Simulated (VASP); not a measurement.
Here is the system:

```
CELL_PARAMETERS angstrom
      0.00000     3.36179     3.42903
      3.42903     0.00000     3.42903
      3.42903     3.36179     0.00000
ATOMIC_POSITIONS crystal
  Sr 0.00000 0.00000 0.00000
  Te 0.50000 0.50000 0.50000
```

The numbers are results of PBE GGA, VASP's PBE PAW potentials (set 64) (plane waves; VASP 6.6.1), not measurements. Settings: 480 eV cut-off, 6×6×6 Γ-centred mesh, Gaussian smearing of 0.050 eV, potentials Sr_sv Te.

**Question.** Give the stress tensor in GPa (positive for a compressed cell).

**Answer.** 
```
-1.50   0.00   0.00
 0.00  -0.42   0.00
 0.00   0.00  -1.50
```
The pressure is its mean diagonal, -1.14 GPa.

The compound is SrTe in the rock salt structure. This cell was strained or had an atom moved on purpose.
